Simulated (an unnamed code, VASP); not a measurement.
**HfTe2 in two plane-wave programs**

Aim: how closely do two programs agree when they are given the same cell, functional and k mesh? The cell is taken from a series of runs on this material, whose earlier steps may have relaxed, scaled, displaced or heated it; both programs get it as it stands.

Calculated with the unnamed code; plane waves, with VASP 6.6.1 beside it; PBEsol.

## 1. The structure

The cell holds 3 atoms: 1 Hf and 2 Te. Cell: a = 4.074 Å, b = 4.074 Å, c = 30.424 Å, α = 90.0°, β = 90.0°, γ = 120.0°. Vacuum lies along c.

As a file:

```xyz
3
Lattice="4.0743 0.0000 0.0000 -2.0371 3.5284 0.0000 0.0000 0.0000 30.4240" Properties=species:S:1:pos:R:3
Hf    0.0000    0.0000   10.0000
Te    0.0000    2.3523   11.6886
Te    2.0371    1.1761    8.3114
```

## 2. VASP: zone-centre phonons, PBEsol

Second derivatives magnify differences that forces hide, and they need a tight electronic threshold.

Lines of VASP's logs that name or quote its potential files are left out.

INCAR

```
SYSTEM = HfTe2
PREC = Accurate
ENCUT = 500
EDIFF = 1E-08
NELM = 120
ISMEAR = 1
SIGMA = 0.2
LREAL = .FALSE.
ALGO = Normal
GGA = PS
NBANDS = 17
LASPH = .TRUE.
LORBIT = 11
LWAVE = .FALSE.
LCHARG = .FALSE.
ISIF = 2
IBRION = 8
GGA_COMPAT = .FALSE.
NELMDL = -8
KPAR = 2
```

POSCAR

```
HfTe2
1.0
    4.0742985921      0.0000000000      0.0000000000
   -2.0371492961      3.5284460834      0.0000000000
    0.0000000000      0.0000000000     30.4240000000
Hf Te
1 2
Direct
    0.0000000000      0.0000000000      0.3286878780
    0.3333333333      0.6666666667      0.3841887946
    0.6666666667      0.3333333333      0.2731869614
```

KPOINTS

```
Automatic mesh
0
Gamma
12 12 1
0 0 0
```

Potentials, in the order of the species: Hf_pv and Te (PBE family, release 64).

Command:

```bash
$ mpirun -np 2 vasp_std
```

Numbers of over 12 decimals in the logs are rounded to 6 here.

What it wrote:

```text
[banner, memory and clock lines left out]
running    2 mpi-ranks, on    1 nodes
 distrk:  each k-point on    1 cores,    2 groups
 distr:  one band on    1 cores,    1 groups

 POSCAR found type information on POSCAR HfTe
 POSCAR found :  2 types and       3 ions
|                                                                             |
|               ----> ADVICE to this user running VASP <----                  |
|                                                                             |
|     You enforced a specific xc type in the INCAR file but a different       |
|     [... a line on the potential file left out ...]
|     I HOPE YOU KNOW WHAT YOU ARE DOING!                                     |
|                                                                             |

 LDA part: xc-table for (Slater+PW92), standard interpolation
 POSCAR, INCAR and KPOINTS ok, starting setup
 FFT: planning ... GRIDC
 FFT: planning ... GRID_SOFT
 FFT: planning ... GRID
 WAVECAR not read
 entering main loop
       N       E                     dE             d eps       ncg     rms          rms(c)
DAV:   1     0.909878587121E+02    0.90988E+02   -0.82998E+03   822   0.847E+02
DAV:   2    -0.110799328673E+02   -0.10207E+03   -0.10070E+03   865   0.144E+02
DAV:   3    -0.206576854377E+02   -0.95778E+01   -0.95470E+01   947   0.438E+01
DAV:   4    -0.209109900742E+02   -0.25330E+00   -0.25298E+00  1039   0.798E+00
DAV:   5    -0.209137525348E+02   -0.27625E-02   -0.27617E-02  1026   0.900E-01
DAV:   6    -0.209138231303E+02   -0.70596E-04   -0.70593E-04  1060   0.102E-01
DAV:   7    -0.209138243147E+02   -0.11844E-05   -0.11842E-05  1019   0.149E-02
DAV:   8    -0.209138243454E+02   -0.30690E-07   -0.30487E-07  1052   0.185E-03    0.409E+01
DAV:   9    -0.198735732090E+02    0.10403E+01   -0.32664E+00   712   0.769E+00    0.299E+01
DAV:  10    -0.198200618129E+02    0.53511E-01   -0.15147E+00   835   0.644E+00    0.988E+00
DAV:  11    -0.197680476990E+02    0.52014E-01   -0.19838E-01   799   0.245E+00    0.122E+00
DAV:  12    -0.197651914962E+02    0.28562E-02   -0.28246E-02   965   0.878E-01    0.231E-01
DAV:  13    -0.197652266635E+02   -0.35167E-04   -0.24296E-03   798   0.237E-01    0.225E-01
DAV:  14    -0.197651255883E+02    0.10108E-03   -0.15838E-04  1111   0.650E-02    0.177E-01
[...]
DAV:  23    -0.197656200875E+02   -0.42611E-05   -0.76100E-08   777   0.622E-04    0.398E-04
DAV:  24    -0.197656241882E+02   -0.41007E-05   -0.13561E-07   735   0.686E-04    0.536E-04
DAV:  25    -0.197656254029E+02   -0.12147E-05   -0.14293E-08   691   0.331E-04    0.229E-04
DAV:  26    -0.197656260872E+02   -0.68431E-06   -0.88117E-09   659   0.247E-04    0.173E-04
DAV:  27    -0.197656261899E+02   -0.10269E-06    0.81503E-11   735   0.901E-05    0.138E-04
DAV:  28    -0.197656262368E+02   -0.46900E-07    0.62541E-10   586   0.450E-05    0.831E-06
DAV:  29    -0.197656262490E+02   -0.12162E-07    0.79715E-10   583   0.201E-05    0.135E-05
DAV:  30    -0.197656262530E+02   -0.40320E-08    0.81938E-10   517   0.112E-05
   1 F= -.19765626E+02 E0= -.19765825E+02  d E =0.597598E-03
 Linear response reoptimize wavefunctions to high precision
DAV:   1    -0.197656262540E+02   -0.96270E-09    0.83435E-10   582   0.601E-06
DAV:   2    -0.197656262541E+02   -0.11460E-09    0.83533E-10   373   0.256E-06
DAV:   3    -0.197656262540E+02    0.10459E-09    0.83818E-10   343   0.134E-06
 Linear response DOF=           4
 Linear response progress:
  Degree of freedom:   1/  4
       N       E                     dE             d eps       ncg     rms          rms(c)
RMM:   1    -0.217652565593E+00   -0.21765E+00    0.47376E+00  1610   0.132E+01
RMM:   2    -0.226944801751E+00   -0.92922E-02   -0.40389E-02  2253   0.127E+00    0.452E-01
RMM:   3    -0.226547565201E+00    0.39724E-03   -0.23579E-03  3097   0.238E-01    0.134E-01
RMM:   4    -0.226244128479E+00    0.30344E-03   -0.22551E-04  3202   0.726E-02    0.116E-01
RMM:   5    -0.225899744387E+00    0.34438E-03   -0.47918E-05  2940   0.434E-02    0.869E-03
RMM:   6    -0.225871546338E+00    0.28198E-04   -0.60543E-06  3427   0.127E-02    0.359E-03
RMM:   7    -0.225877663256E+00   -0.61169E-05   -0.12370E-06  3206   0.419E-03    0.496E-03
RMM:   8    -0.225877412216E+00    0.25104E-06   -0.41142E-07  3458   0.167E-03    0.194E-03
RMM:   9    -0.225876110347E+00    0.13019E-05    0.12429E-07  3379   0.779E-04    0.910E-04
RMM:  10    -0.225876113154E+00   -0.28072E-08    0.13205E-07  3229   0.350E-04    0.236E-04
RMM:  11    -0.225876111388E+00    0.17659E-08    0.44369E-08  3590   0.160E-04    0.155E-04
 first order change of Fermi-energy   0.72785E-03
 force on displaced ion       1 direction 1 :  -2.801   0.000   0.000
 Linear response progress:
  Degree of freedom:   2/  4
       N       E                     dE             d eps       ncg     rms          rms(c)
RMM:   1    -0.257450014815E+00   -0.25745E+00    0.48907E+00   726   0.131E+01
RMM:   2    -0.267087956979E+00   -0.96379E-02   -0.40000E-02   984   0.125E+00    0.417E-01
RMM:   3    -0.266133244103E+00    0.95471E-03   -0.26037E-03  1320   0.268E-01    0.163E-01
RMM:   4    -0.265787544603E+00    0.34570E-03   -0.29024E-04  1438   0.833E-02    0.135E-01
RMM:   5    -0.265440874049E+00    0.34667E-03   -0.90885E-05  1331   0.506E-02    0.322E-02
RMM:   6    -0.265366478580E+00    0.74395E-04   -0.23271E-05  1507   0.226E-02    0.130E-02
RMM:   7    -0.265384000076E+00   -0.17521E-04   -0.61974E-06  1343   0.861E-03    0.435E-03
RMM:   8    -0.265393571037E+00   -0.95710E-05    0.20725E-06  1486   0.455E-03    0.226E-03
RMM:   9    -0.265392665334E+00    0.90570E-06    0.39185E-06  1384   0.222E-03    0.127E-03
RMM:  10    -0.265393298149E+00   -0.63281E-06    0.86418E-06  1313   0.180E-03    0.146E-03
RMM:  11    -0.265393076608E+00    0.22154E-06    0.81283E-06  1403   0.843E-04    0.537E-04
RMM:  12    -0.265392802076E+00    0.27453E-06    0.69178E-06  1327   0.568E-04    0.370E-04
RMM:  13    -0.265392267871E+00    0.53420E-06    0.40977E-06  1314   0.491E-04    0.229E-04
RMM:  14    -0.265392275015E+00   -0.71437E-08    0.26528E-06  1385   0.259E-04    0.102E-04
RMM:  15    -0.265392313840E+00   -0.38825E-07    0.16079E-06  1429   0.147E-04    0.446E-05
RMM:  16    -0.265392304937E+00    0.89033E-08    0.88175E-07  1338   0.110E-04    0.350E-05
RMM:  17    -0.265392302082E+00    0.28550E-08    0.55962E-07  1447   0.574E-05    0.239E-05
RMM:  18    -0.265392259612E+00    0.42470E-07    0.30255E-07  1315   0.522E-05    0.102E-05
RMM:  19    -0.265392248580E+00    0.11032E-07    0.17939E-07  1352   0.335E-05    0.559E-06
RMM:  20    -0.265392247097E+00    0.14839E-08    0.11699E-07  1326   0.233E-05    0.474E-06
RMM:  21    -0.265392257950E+00   -0.10853E-07    0.53994E-08  1324   0.155E-05    0.457E-06
RMM:  22    -0.265392252531E+00    0.54187E-08    0.33570E-08  1319   0.101E-05    0.221E-06
 first order change of Fermi-energy   0.13001E-02
 force on displaced ion       1 direction 3 :  -0.000   0.000 -10.706
 Linear response progress:
  Degree of freedom:   3/  4
       N       E                     dE             d eps       ncg     rms          rms(c)
RMM:   1    -0.443997459659E-01   -0.44400E-01    0.53648E-02  6185   0.103E+00
RMM:   2    -0.452377512823E-01   -0.83801E-03   -0.25099E-03  4806   0.254E-01    0.291E-01
RMM:   3    -0.453415617958E-01   -0.10381E-03   -0.31380E-04  4403   0.955E-02    0.182E-01
RMM:   4    -0.455608804617E-01   -0.21932E-03   -0.10930E-04  4407   0.564E-02    0.117E-02
RMM:   5    -0.455433788960E-01    0.17502E-04   -0.56031E-06  4671   0.145E-02    0.696E-03
RMM:   6    -0.455295779069E-01    0.13801E-04   -0.86582E-07  4582   0.579E-03    0.286E-03
RMM:   7    -0.455289065086E-01    0.67140E-06   -0.13910E-07  5008   0.167E-03    0.214E-03
RMM:   8    -0.455273139999E-01    0.15925E-05   -0.32294E-08  4706   0.634E-04    0.586E-04
RMM:   9    -0.455277610536E-01   -0.44705E-06   -0.25242E-08  4927   0.222E-04    0.307E-04
RMM:  10    -0.455278021307E-01   -0.41077E-07    0.95720E-09  4920   0.834E-05    0.782E-05
RMM:  11    -0.455277707141E-01    0.31417E-07    0.29312E-09  5080   0.241E-05    0.282E-05
RMM:  12    -0.455277479883E-01    0.22726E-07   -0.13523E-09  4844   0.108E-05    0.438E-06
RMM:  13    -0.455277451397E-01    0.28486E-08   -0.64767E-10  4659   0.502E-06    0.164E-06
 first order change of Fermi-energy   0.21194E-03
 force on displaced ion       2 direction 1 :  -3.140   0.000   0.001
 Linear response progress:
  Degree of freedom:   4/  4
       N       E                     dE             d eps       ncg     rms          rms(c)
RMM:   1    -0.751421876405E-01   -0.75142E-01    0.62383E-02  1582   0.103E+00
RMM:   2    -0.752104203957E-01   -0.68233E-04   -0.23104E-03  1245   0.244E-01    0.372E-01
RMM:   3    -0.751124759752E-01    0.97944E-04   -0.41311E-04  1135   0.989E-02    0.213E-01
RMM:   4    -0.751296070277E-01   -0.17131E-04   -0.66332E-05  1165   0.410E-02    0.561E-02
RMM:   5    -0.751303905829E-01   -0.78356E-06   -0.12673E-05  1139   0.182E-02    0.106E-02
RMM:   6    -0.751188651458E-01    0.11525E-04   -0.12330E-06  1151   0.626E-03    0.676E-03
RMM:   7    -0.751096686847E-01    0.91965E-05   -0.59073E-07  1181   0.326E-03    0.243E-03
RMM:   8    -0.751149039422E-01   -0.52353E-05   -0.85099E-08  1128   0.146E-03    0.220E-03
RMM:   9    -0.751158463290E-01   -0.94239E-06   -0.22680E-08  1209   0.586E-04    0.115E-03
RMM:  10    -0.751149293481E-01    0.91698E-06   -0.25838E-08  1127   0.402E-04    0.513E-04
RMM:  11    -0.751157615987E-01   -0.83225E-06   -0.29883E-08  1200   0.274E-04    0.144E-04
RMM:  12    -0.751159936464E-01   -0.23205E-06   -0.18555E-09  1174   0.841E-05    0.117E-04
RMM:  13    -0.751167158157E-01   -0.72217E-06   -0.30297E-08  1230   0.258E-04    0.160E-04
RMM:  14    -0.751167124664E-01    0.33493E-08    0.10289E-08  1231   0.456E-05    0.102E-04
 first order change of Fermi-energy  -0.15546E+00
 force on displaced ion       2 direction 3 :  -0.000   0.000  -6.844
 Linear response finished
```

Hardware: 2 MPI ranks of AMD EPYC 9R45 (Zen 5), shared host.

Parts of OUTCAR (step 2):

```text
ion  position               nearest neighbor table
   1  0.000  0.000  0.329-   3 2.90   2 2.90   3 2.90   2 2.90   3 2.90   2 2.90
   2  0.333  0.667  0.384-   1 2.90   1 2.90   1 2.90
   3  0.667  0.333  0.273-   1 2.90   1 2.90   1 2.90

  LATTYP: Found a hexagonal cell.
 ALAT       =     4.0742985921
 C/A-ratio  =     7.4672975758

 Subroutine GETGRP returns: Found 12 space group operations
 (whereof  6 operations were pure point group operations)

The static configuration has the point symmetry C_3v.
 The point group associated with its full space group is D_3d.

 Found     19 irreducible k-points:

   k-points           NKPTS =     19   k-points in BZ     NKDIM =     19   number of bands    NBANDS=     17

   dimension x,y,z NGX =    30 NGY =   30 NGZ =  224
   dimension x,y,z NGXF=    60 NGYF=   60 NGZF=  448

   ENCUT  =  500.0 eV  36.75 Ry    6.06 a.u.   7.43  7.43 55.47*2*pi/ulx,y,z

   NELECT =      22.0000    total number of electrons

 k-points in reciprocal lattice and weights: Automatic mesh
   0.00000000  0.00000000  0.00000000       0.007
   0.08333333 -0.00000000  0.00000000       0.042
   0.16666667  0.00000000  0.00000000       0.042
   0.25000000  0.00000000  0.00000000       0.042
   0.33333333  0.00000000  0.00000000       0.042
   0.41666667  0.00000000  0.00000000       0.042
   0.50000000  0.00000000  0.00000000       0.021
   0.08333333  0.08333333  0.00000000       0.042
   0.16666667  0.08333333  0.00000000       0.083
[...]
0.33333333  0.25000000  0.00000000       0.083
   0.33333333  0.33333333  0.00000000       0.014

 average (electrostatic) potential at core
       1 -46.0626       2 -96.4731       3 -96.4731

  Total       -2.1251348     -2.1251348     -0.0654798      0.0000000      0.0000000      0.0000000
  in kB       -7.7847455     -7.7847455     -0.2398642      0.0000000      0.0000000      0.0000000
  external PRESSURE =      -5.2697851 kB  Pullay stress =       0.0000000 kB

  energy-cutoff  :      500.00
  volume of cell :      437.37
      direct lattice vectors                 reciprocal lattice vectors
     4.074298592  0.000000000  0.000000000     0.245441019  0.141705439  0.000000000
    -2.037149296  3.528446083  0.000000000     0.000000000  0.283410877  0.000000000
     0.000000000  0.000000000 30.424000000     0.000000000  0.000000000  0.032868788

 POSITION                                       TOTAL-FORCE (eV/Angst)
 -----------------------------------------------------------------------------------
      0.00000      0.00000     10.00000         0.000000      0.000000     -0.000000
     -0.00000      2.35230     11.68856        -0.000000      0.000000     -0.017586
      2.03715      1.17615      8.31144         0.000000     -0.000000      0.017586
 -----------------------------------------------------------------------------------
    total drift:                               -0.000000     -0.000000      0.000006

 Eigenvectors and eigenvalues of the dynamical matrix
 ----------------------------------------------------

   1 f  =    4.992511 THz    31.368869 2PiTHz  166.532225 cm-1    20.647355 meV
             X         Y         Z           dx          dy          dz
      0.000000  0.000000 10.000000    -0.000000    0.000000   -0.766911
     -0.000000  2.352297 11.688560    -0.000000    0.000000    0.453788
      2.037149  1.176149  8.311440     0.000000   -0.000000    0.453788

   2 f  =    3.993820 THz    25.093909 2PiTHz  133.219484 cm-1    16.517103 meV
             X         Y         Z           dx          dy          dz
      0.000000  0.000000 10.000000    -0.000000    0.000000   -0.000000
     -0.000000  2.352297 11.688560    -0.000000    0.000000    0.707107
      2.037149  1.176149  8.311440     0.000000   -0.000000   -0.707107

   3 f  =    3.057745 THz    19.212377 2PiTHz  101.995388 cm-1    12.645811 meV
             X         Y         Z           dx          dy          dz
      0.000000  0.000000 10.000000    -0.000000    0.000000   -0.000000
     -0.000000  2.352297 11.688560    -0.313298    0.633912   -0.000000
      2.037149  1.176149  8.311440     0.313298   -0.633912    0.000000

   4 f  =    3.057745 THz    19.212377 2PiTHz  101.995388 cm-1    12.645811 meV
             X         Y         Z           dx          dy          dz
      0.000000  0.000000 10.000000    -0.000000   -0.000000    0.000000
     -0.000000  2.352297 11.688560    -0.633912   -0.313298    0.000000
      2.037149  1.176149  8.311440     0.633912    0.313298    0.000000

   5 f  =    2.552379 THz    16.037068 2PiTHz   85.138189 cm-1    10.555785 meV
             X         Y         Z           dx          dy          dz
      0.000000  0.000000 10.000000    -0.339974    0.687891    0.000000
     -0.000000  2.352297 11.688560     0.200907   -0.406508   -0.000000
      2.037149  1.176149  8.311440     0.200907   -0.406508    0.000000

   6 f  =    2.552379 THz    16.037068 2PiTHz   85.138189 cm-1    10.555785 meV
             X         Y         Z           dx          dy          dz
      0.000000  0.000000 10.000000     0.687891    0.339974   -0.000000
     -0.000000  2.352297 11.688560    -0.406508   -0.200907   -0.000000
      2.037149  1.176149  8.311440    -0.406508   -0.200907   -0.000000

   7 f/i=    0.000875 THz     0.005499 2PiTHz    0.029192 cm-1     0.003619 meV
             X         Y         Z           dx          dy          dz
      0.000000  0.000000 10.000000     0.202600    0.608422    0.000000
     -0.000000  2.352297 11.688560     0.171420    0.514785    0.000000
      2.037149  1.176149  8.311440     0.171420    0.514785    0.000000

   8 f/i=    0.000875 THz     0.005499 2PiTHz    0.029192 cm-1     0.003619 meV
             X         Y         Z           dx          dy          dz
      0.000000  0.000000 10.000000     0.608422   -0.202600    0.000000
     -0.000000  2.352297 11.688560     0.514785   -0.171420    0.000000
      2.037149  1.176149  8.311440     0.514785   -0.171420    0.000000

   9 f/i=    0.001451 THz     0.009119 2PiTHz    0.048410 cm-1     0.006002 meV
             X         Y         Z           dx          dy          dz
      0.000000  0.000000 10.000000     0.000000    0.000000   -0.641753
     -0.000000  2.352297 11.688560     0.000000    0.000000   -0.542288
      2.037149  1.176149  8.311440     0.000000    0.000000   -0.542288

 ELASTIC MODULI CONTR FROM IONIC RELAXATION (kBar)
 Direction    XX          YY          ZZ          XY          YZ          ZX
 --------------------------------------------------------------------------------
 XX         -70.8235    -45.6490   -100.6125      0.0000     36.9943     -0.0000
 YY         -45.6490    -70.8235   -100.6125      0.0000    -36.9943      0.0000
 ZZ        -100.6125   -100.6125   -173.8243      0.0000      0.0000      0.0000
 XY           0.0000      0.0000      0.0000    -12.5872      0.0000     32.5878
 YZ          36.9943    -36.9943      0.0000      0.0000   -108.7271      0.0000
 ZX          -0.0000      0.0000      0.0000     32.5878      0.0000    -84.3685
 --------------------------------------------------------------------------------
```

Harder data sets than Hf_pv exist (the GW ones), and pressures, volumes and forces can shift noticeably with them.

[end of part 1 of 2]

[Lines on the potential files, build, host, timing and source positions are cut from VASP's logs without a mark.]

[Logs are printed without paths, hosts, clocks, repeated set-up lines and the standing remarks that a program may print on its own settings, such as how far it seeks lower states.]

[Hosts, paths, dates, database ids (printed as entryN), source tags and the programs' standing remarks are cut or masked in the printed files.]

[VASP runs that did not converge can be left out without a line of their own.]
